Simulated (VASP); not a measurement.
Computed with LDA (Ceperley-Alder, Perdew-Zunger), VASP's LDA PAW potentials (set 64) (plane waves; VASP).

VASP input:

### INCAR
```
ENCUT  =  400
LCHARG  =  .FALSE.
EDIFF  =  1E-6
PREC  =  Accurate
ISMEAR  =  -1   # Fermi-Dirac
SIGMA  =  0.02
LMAXMIX  =  6   # l cut-off of mixed one-centre charges
LREAL  =  .FALSE.
LASPH  =  .TRUE.
LWAVE  =  .FALSE.
ALGO  =  Normal   # blocked Davidson
SYSTEM  =  HfO2
ISIF  =  2   # forces and stress, cell fixed
NELM  =  100
```

### POSCAR
```
HfO2
3.6152060
  0.0000000000   0.7071068703   0.7071068703
  0.7071068703   0.0000000000   0.7071068703
  0.7071068703   0.7071068703   0.0000000000
Hf O
1 2
Direct
  0.0000000000   0.0000000000   0.0000000000
  0.7500000000   0.7500000000   0.7500000000
  0.2500000000   0.2500000000   0.2500000000
```

KPOINTS:
```
Automatic mesh
0
Gamma
6 6 6
0 0 0
```

POTCAR, in this order: Hf_pv O (LDA.64 set). Program: vasp_std.

Output of the run:

OSZICAR:
```
       N       E                     dE             d eps       ncg     rms          rms(c)
DAV:   1     0.789750819023E+02    0.78975E+02   -0.11159E+04   480   0.118E+03
DAV:   2    -0.353701668394E+02   -0.11435E+03   -0.10938E+03   613   0.282E+02
DAV:   3    -0.385554744359E+02   -0.31853E+01   -0.31832E+01   613   0.471E+01
DAV:   4    -0.385735518316E+02   -0.18077E-01   -0.18074E-01   606   0.381E+00
DAV:   5    -0.385737036794E+02   -0.15185E-03   -0.15184E-03   592   0.315E-01    0.472E+01
DAV:   6    -0.332155672214E+02    0.53581E+01   -0.29354E+01   522   0.366E+01    0.426E+01
DAV:   7    -0.330331434478E+02    0.18242E+00   -0.87444E-01   585   0.854E+00    0.287E+01
DAV:   8    -0.329655431651E+02    0.67600E-01   -0.27140E-01   592   0.507E+00    0.569E+00
DAV:   9    -0.329531581171E+02    0.12385E-01   -0.39055E-02   578   0.183E+00    0.176E+00
DAV:  10    -0.329528003962E+02    0.35772E-03   -0.31266E-03   614   0.425E-01    0.199E-01
DAV:  11    -0.329527821914E+02    0.18205E-04   -0.18524E-04   571   0.108E-01    0.127E-01
DAV:  12    -0.329527820096E+02    0.18182E-06   -0.64713E-06   634   0.224E-02
   1 F= -.32952782E+02 E0= -.32952782E+02  d E =-.146338E-11
```

**OUTCAR**
```
------------------------ aborting loop because EDIFF is reached ----------------------------------------
  FORCE on cell =-STRESS in cart. coord.  units (eV):
  Direction    XX          YY          ZZ          XY          YZ          ZX
  --------------------------------------------------------------------------------------
  Total       -5.1857783     -5.1857783     -5.1857783      0.0000000      0.0000000      0.0000000
  in kB     -248.6796298   -248.6796298   -248.6796298      0.0000000      0.0000000      0.0000000
  external PRESSURE =    -248.6796298 kB  Pullay stress =       0.0000000 kB
  volume of cell :       33.41
      direct lattice vectors                 reciprocal lattice vectors
     0.000000000  2.556337000  2.556337000    -0.195592365  0.195592365  0.195592365
     2.556337000  0.000000000  2.556337000     0.195592365 -0.195592365  0.195592365
     2.556337000  2.556337000  0.000000000     0.195592365  0.195592365 -0.195592365
 POSITION                                       TOTAL-FORCE (eV/Angst)
 -----------------------------------------------------------------------------------
      0.00000      0.00000      0.00000        -0.000000      0.000000      0.000000
      3.83451      3.83451      3.83451        -0.000000     -0.000000     -0.000000
      1.27817      1.27817      1.27817         0.000000      0.000000      0.000000
 -----------------------------------------------------------------------------------
    total drift:                               -0.000000      0.000000      0.000000
  FREE ENERGIE OF THE ION-ELECTRON SYSTEM (eV)
  ---------------------------------------------------
  free  energy   TOTEN  =       -32.9527820096 eV

  energy  without entropy=      -32.9527820096  energy(sigma->0) =      -32.95278201
```
(Selected blocks of OUTCAR.)

At this cut-off the stress carries a Pulay error, which pulls relaxed volumes low.

The structure comes from a computed database's HfO2 entry; how it stands against other phases isn't given here. The cell was not relaxed at this level.
